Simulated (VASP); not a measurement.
An input for the unnamed code (written as the equivalent of a VASP run, and not itself run):

Unnamed-code input:
```yaml
crystal:
  lattice:
    - [2.2671593, -3.9268348, 0.0000000]
    - [2.2671593, 3.9268348, 0.0000000]
    - [0.0000000, 0.0000000, 5.9565983]
  atoms:
    - { symbol: Te, position: [1.0000000, 0.2663042, 0.6666670] }
    - { symbol: Te, position: [0.7281823, 0.7281823, 0.0000000] }
    - { symbol: Te, position: [0.2663042, 1.0000000, 0.3333330] }
kpoints:
  mp_grid: { grid: [6, 6, 4] }
hamiltonian:
  xc: pbe
  pseudopotentials: { kind: paw }
scf:
  occupations: { method: gaussian, width: 0.05 }
  max_iter: 100
output: { forces: true, stress: true, eigenvalues: true }
```

Q: Write the VASP files for the same calculation (PBE).

A: This is not unique; one that fits is 
File POSCAR:
```
Te
1
    2.2671593274    -3.9268348283     0.0000000000
    2.2671593274     3.9268348283    -0.0000000000
   -0.0000000000     0.0000000000     5.9565982765
Te
3
Direct
  1.0000000000   0.2663042007   0.6666670000
  0.7281822918   0.7281822918   0.0000000000
  0.2663042007   1.0000000000   0.3333330000
```

KPOINTS:
```
Automatic mesh
0
Gamma
6 6 4
0 0 0
```

**INCAR**
```
ALGO=Normal
EDIFF=1E-7
ENCUT=480
GGA=PE
ISIF=2
ISMEAR=0
LASPH=.TRUE.
LCHARG=.FALSE.
LMAXMIX=4
LREAL=.FALSE.
LWAVE=.FALSE.
NELM=100
PREC=Accurate
SIGMA=0.05
SYSTEM=Te
```

POTCAR, in this order: Te (PBE.64 set). Program: vasp_std.

The two are equivalent in intent, not identical: each code has its own PAW files, so the cut-off isn't converted (ENCUT is set for VASP's; basis.ecutwfc is left out, and the unnamed code then takes the one that its files recommend); the unnamed code stops its SCF on the density residual and VASP on the energy change (EDIFF).

The compound is Te in the trig structure. This cell was strained or had an atom moved on purpose.
